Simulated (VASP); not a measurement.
# LiAlH4 (P6/mmm) in VASP: further runs, part 2 of 2

VASP 6.6.1. Earlier steps stand in the parts before.

### Step 4. Single point, PBE

This run uses another cell than the first one, of 7.90 Å³/atom, 1.169 times its volume.

The input, INCAR:

```
  PREC = Accurate
  ENCUT = 520
  EDIFF = 1E-7
  ISMEAR = 0
  SIGMA = 0.1
  LREAL = F
  LASPH = T
  NELM = 100
  ALGO = Normal
  ISIF = 2
  LWAVE = F
  LCHARG = F
  GGA = PE
  NBANDS = 14
```

The input, KPOINTS:

```
Automatic mesh
0
Gamma
  6 6 4
```

The input, POSCAR:

```
LiAlH4
1.0
    2.9372433600      0.0000000000      0.0000000000
   -1.4686216800      2.5437273600      0.0000000000
    0.0000000000      0.0000000000      6.3444456500
Li Al H
1 1 4
Direct
    0.0000000000      0.0000000000      0.5000000000
    0.0000000000      0.0000000000      0.0000000000
    0.3333333300      0.6666666700      0.2500000000
    0.3333333300      0.6666666700      0.7500000000
    0.6666666700      0.3333333300      0.2500000000
    0.6666666700      0.3333333300      0.7500000000
```

Potentials or basis: VASP PAW PBE potentials, release 64 (Li_sv, Al, H).

Started as:

```console
> cat potpaw_PBE.64/Li_sv/POTCAR potpaw_PBE.64/Al/POTCAR potpaw_PBE.64/H/POTCAR > POTCAR
> mpirun -np 1 vasp_std > vasp.out
```

OUTCAR:

```text
PREC = Accurate
   ENCUT = 520
   EDIFF = 1E-7
   ISMEAR = 0
   LREAL = F
   LASPH = T
   NELM = 100
   ISIF = 2
   GGA = PE

 ion  position               nearest neighbor table
   1  0.000  0.000  0.500-
   2  0.000  0.000  0.000-
   3  0.333  0.667  0.250-
   4  0.333  0.667  0.750-
   5  0.667  0.333  0.250-
   6  0.667  0.333  0.750-

  LATTYP: Found a hexagonal cell.
 ALAT       =     2.9372433600
 C/A-ratio  =     2.1599999974

  Lattice vectors:

 A1 = (   2.9372433600,   0.0000000000,   0.0000000000)
 A2 = (  -1.4686216800,   2.5437273600,   0.0000000000)
 A3 = (   0.0000000000,   0.0000000000,   6.3444456500)

Analysis of symmetry for initial positions (statically):
=====================================================================
 Subroutine PRICEL returns:
 Original cell was already a primitive cell.

 Routine SETGRP: Setting up the symmetry group for a
 hexagonal supercell.

 Subroutine GETGRP returns: Found 24 space group operations
 (whereof 24 operations were pure point group operations)
 out of a pool of 24 trial point group operations.

The static configuration has the point symmetry D_6h.

Analysis of symmetry for dynamics (positions and initial velocities):
=====================================================================
 Subroutine PRICEL returns:
 Original cell was already a primitive cell.

 Routine SETGRP: Setting up the symmetry group for a
 hexagonal supercell.

 Subroutine GETGRP returns: Found 24 space group operations
 (whereof 24 operations were pure point group operations)
 out of a pool of 24 trial point group operations.

The dynamic configuration has the point symmetry D_6h.

 Subroutine INISYM returns: Found 24 space group operations
 (whereof 24 operations are pure point group operations),
 and found     1 'primitive' translations

----------------------------------------------------------------------------------------

                                     Primitive cell

  volume of cell :      47.4028

  direct lattice vectors                    reciprocal lattice vectors
     2.937243360  0.000000000  0.000000000     0.340455276  0.196561946  0.000000000
    -1.468621680  2.543727360  0.000000000     0.000000000  0.393123892  0.000000000
     0.000000000  0.000000000  6.344445650     0.000000000  0.000000000  0.157618184

  length of vectors
     2.937243360  2.937243354  6.344445650     0.393123891  0.393123892  0.157618184

  position of ions in fractional coordinates (direct lattice)
     0.000000000  0.000000000  0.500000000
     0.000000000  0.000000000  0.000000000
     0.333333330  0.666666670  0.250000000
     0.333333330  0.666666670  0.750000000
     0.666666670  0.333333330  0.250000000
     0.666666670  0.333333330  0.750000000

  ion indices of the primitive-cell ions
   primitive index   ion index
                 1           1
                 2           2
                 3           3
                 4           4
                 5           5
                 6           6

[... 54 lines left out ...]
   ions per type =               1   1   4
   NGX,Y,Z   is equivalent  to a cutoff of  13.58, 13.58, 12.58 a.u.
   NGXF,Y,Z  is equivalent  to a cutoff of  27.17, 27.17, 25.16 a.u.
 SYSTEM =  unknown system
   PREC   = accura    normal or accurate (medium, high low for compatibility)
   ISTART =      0    job   : 0-new  1-cont  2-samecut
   ICHARG =      2    charge: 1-file 2-atom 10-const
   ISPIN  =      1    spin polarized calculation?
   LNONCOLLINEAR =      F non collinear calculations
   LSORBIT =      F    spin-orbit coupling
   LASPH  =      T    aspherical Exc in radial PAW
   ENCUT  =  520.0 eV  38.22 Ry    6.18 a.u.   5.46  5.46 11.80*2*pi/ulx,y,z
   NELM   =    100;   NELMIN=  2; NELMDL= -5     # of ELM steps
   EDIFF  = 0.1E-06   stopping-criterion for ELM
   LREAL  =      F    real-space projection
   EDIFFG = 0.1E-05   stopping-criterion for IOM
   NSW    =      0    number of steps for IOM
   IBRION =     -1    ionic relax: 0-MD 1-quasi-New 2-CG
   NFREE  =      0    steps in history (QN), initial steepest desc. (CG)
   ISIF   =      2    stress and relaxation
   ISYM   =      2    0-nonsym 1-usesym 2-fastsym
   POTIM  = 0.5000    time-step for ionic-motion
   TEBEG  =    0.0;   TEEND  =   0.0 temperature during run
   PSTRESS=    0.0 pullay stress
   NELECT =      10.0000    total number of electrons
   NUPDOWN=      -1.0000    fix difference up-down
   EMIN   =  10.00;   EMAX   =-10.00  energy-range for DOS
   EFERMI =   0.00;   METHOD = LEGACY
   ISMEAR =     0;   SIGMA  =   0.10  broadening in eV -4-tet -1-fermi 0-gaus
   EFERMI_NEDOS =   21; number of points for ismear=-14 and -15
   IALGO  =     38    algorithm
   IMIX   =      4    mixing-type and parameters
     AMIX     =   0.40;   BMIX     =  1.00
     AMIX_MAG =   1.60;   BMIX_MAG =  1.00
  volume/ion in A,a.u.               =       7.90        53.32
  Fermi-wavevector in a.u.,A,eV,Ry     =   0.974556  1.841644 12.922260  0.949759
  Thomas-Fermi vector in A             =   2.105025
   LORBIT       =      0    0 simple, 1 ext, 2 COOP (PROOUT), +10 PAW based schemes
   GGA     = PE    functional components
   LHFCALC =     F    Hartree Fock is set to
   AEXX    =    0.0000 exact exchange contribution
   IVDW    =     0    specifies the selected vdW correction
   LEPSILON=     F    determine dielectric tensor
   LRPA    =     F    only Hartree local field effects (RPA)
 non-spin polarized calculation
 Gauss-broadening in eV      SIGMA  =   0.10
  energy-cutoff  :      520.00
  volume of cell :       47.40
 maximum number of plane-waves:      1332
 NGX is ok and might be reduce to    24
   NGX = 11   NGY = 11   NGZ = 23

 number of electron      10.0000000 magnetization

 number of electron       9.9999998 magnetization

 Free energy of the ion-electron system (eV)
  ---------------------------------------------------
  ext. energy  EPLUGINS =         0.00000000
  ---------------------------------------------------
  free energy    TOTEN  =       -16.11981022 eV

  energy without entropy =      -16.11618802  energy(sigma->0) =      -16.11799912

 E-fermi :   3.8109     XC(G=0):  -9.3023

 val. band max:        3.6946685973   @ k =   0.3333   0.1667   0.2500
 cond. band min:       3.9532451944   @ k =   0.3333   0.0000   0.2500
 fundamental gap:      0.2585765970
 Fermi energy:         3.8109034923

 k-point     1 :       0.0000    0.0000    0.0000
  band No.  band energies     occupation
      1     -42.7690      2.00000
      2      -7.5238      2.00000
      3      -5.2964      2.00000
      4      -0.3265      2.00000
      5       8.3307      0.00000
      6       8.5769      0.00000
      7       9.3250      0.00000
      8       9.9833      0.00000
      9      14.8325      0.00000
     10      14.8325      0.00000
     11      15.0468      0.00000
     12      15.0468      0.00000
     13      15.7213      0.00000
     14      16.0642      0.00000
[... 326 lines left out ...]
      1     -42.7472      2.00000
      2      -0.9093      2.00000
      3      -0.9093      2.00000
      4       0.0946      2.00000
      5       0.0946      2.00000
      6       2.2581      2.00000
      7       5.4012      0.00000
      8       7.0823      0.00000
      9       7.0823      0.00000
     10       9.2104      0.00000
     11       9.2104      0.00000
     12      10.8572      0.00000
     13      14.0497      0.00000
     14      19.1695      0.00000

------------------------ aborting loop because EDIFF is reached ----------------------------------------

  FORCE on cell =-STRESS in cart. coord.  units (eV):
  Direction    XX          YY          ZZ          XY          YZ          ZX
  --------------------------------------------------------------------------------------
  -------------------------------------------------------------------------------------
  Total       -2.8562686     -2.8562686     -0.4664829      0.0000000      0.0000000      0.0000000
  in kB      -96.5395900    -96.5395895    -15.7667470      0.0000000      0.0000000      0.0000000
  external PRESSURE =     -69.6153088 kB  Pullay stress =       0.0000000 kB

 VOLUME and BASIS-vectors are now :
 -----------------------------------------------------------------------------
  energy-cutoff  :      520.00
  volume of cell :       47.40
      direct lattice vectors                 reciprocal lattice vectors
     2.937243360  0.000000000  0.000000000     0.340455276  0.196561946  0.000000000
    -1.468621680  2.543727360  0.000000000     0.000000000  0.393123892  0.000000000
     0.000000000  0.000000000  6.344445650     0.000000000  0.000000000  0.157618184

 POSITION                                       TOTAL-FORCE (eV/Angst)
 -----------------------------------------------------------------------------------
      0.00000      0.00000      3.17222        -0.000000      0.000000     -0.000000
      0.00000      0.00000      0.00000        -0.000000      0.000000     -0.000000
     -0.00000      1.69582      1.58611         0.000000      0.000000      0.463954
     -0.00000      1.69582      4.75833        -0.000000      0.000000     -0.463954
      1.46862      0.84791      1.58611         0.000000     -0.000000      0.463954
      1.46862      0.84791      4.75833         0.000000     -0.000000     -0.463954
 -----------------------------------------------------------------------------------
    total drift:                                0.000000     -0.000000      0.000000

  FREE ENERGIE OF THE ION-ELECTRON SYSTEM (eV)
  ---------------------------------------------------
  free  energy   TOTEN  =       -16.1198102176 eV

  energy  without entropy=      -16.1161880198  energy(sigma->0) =      -16.11799912
```

OSZICAR:

```text
N       E                     dE             d eps       ncg     rms          rms(c)
DAV:   1     0.148433774846E+02    0.14843E+02   -0.39131E+03   596   0.624E+02
DAV:   2    -0.136490278355E+02   -0.28492E+02   -0.27191E+02   794   0.127E+02
DAV:   3    -0.164749466952E+02   -0.28259E+01   -0.27927E+01  1006   0.256E+01
DAV:   4    -0.165394126463E+02   -0.64466E-01   -0.64456E-01   720   0.396E+00
DAV:   5    -0.165401562122E+02   -0.74357E-03   -0.74356E-03   872   0.392E-01    0.310E+00
DAV:   6    -0.161620787725E+02    0.37808E+00   -0.58322E-01   642   0.266E+00    0.118E+00
DAV:   7    -0.161247491552E+02    0.37330E-01   -0.76898E-02   722   0.123E+00    0.470E-01
DAV:   8    -0.161197559079E+02    0.49932E-02   -0.12015E-02   758   0.550E-01    0.123E-01
DAV:   9    -0.161197974385E+02   -0.41531E-04   -0.11186E-03   744   0.193E-01    0.343E-02
DAV:  10    -0.161198092164E+02   -0.11778E-04   -0.62497E-05   742   0.421E-02    0.901E-03
DAV:  11    -0.161198088231E+02    0.39325E-06   -0.47824E-06   734   0.120E-02    0.476E-03
DAV:  12    -0.161198103086E+02   -0.14855E-05   -0.79867E-07   728   0.502E-03    0.546E-04
DAV:  13    -0.161198102176E+02    0.91001E-07   -0.30239E-08   408   0.128E-03
   1 F= -.16119810E+02 E0= -.16117999E+02  d E =-.362220E-02
```

stdout:

```text
POSCAR found type information on POSCAR LiAlH
 POSCAR found :  3 types and       6 ions
 scaLAPACK will be used
 LDA part: xc-table for (Slater+PW92), standard interpolation
 POSCAR, INCAR and KPOINTS ok, starting setup
 FFT: planning ... GRIDC
 FFT: planning ... GRID_SOFT
 FFT: planning ... GRID
 WAVECAR not read
 entering main loop
```

Run time: 14 s. Hardware: 1 thread of Intel Xeon Platinum 8259CL at 2.50GHz (Skylake/Cascade Lake), shared host; peak memory 0.16 GiB.

What came out:

| Item | Value |
| --- | --- |
| Free energy | -16.1198 eV |
| Largest force | 0.464 eV/Å |
| Band gap on the k mesh | none (metal or under the smearing width) |

Forces on the atoms (eV/Å):
```
Li   0.000  0.000  0.000
Al   0.000  0.000  0.000
H    0.000  0.000  0.464
H    0.000  0.000 -0.464
H    0.000  0.000  0.464
H    0.000  0.000 -0.464
```

Caveat: the k mesh is coarse (spacing up to 0.41 Å⁻¹), so the values aren't converged; the cutoff is under 1.25 times the usual one of these potentials, so pressure, stress and relaxed cells hold a basis-set (Pulay) error.

### Step 5. Summary

| task | cell | k mesh | cutoff (eV) | mesh quality | gap on the mesh (eV) |
| --- | --- | --- | --- | --- | --- |
| single point | P6/mmm, 6.76 Å³/atom | 18 × 18 × 6 | 520 | not flagged | none |
| relaxation of cell and atoms | relaxed | 18 × 18 × 6 | 600 | not flagged | none |
| single point | P6/mmm, 7.9 Å³/atom | 6 × 6 × 4 | 520 | coarse | none |

Alike in all rows: level PBE; potentials or basis VASP PAW PBE potentials, release 64 (Li_sv, Al, H); no spin polarisation; smearing gaussian 0.1 eV.

Caveats: some runs use coarse meshes; the cutoff is under 1.25 times the usual one of these potentials, so pressure, stress and relaxed cells hold a basis-set (Pulay) error.

Absolute energies hang on the potentials; compare differences alone.
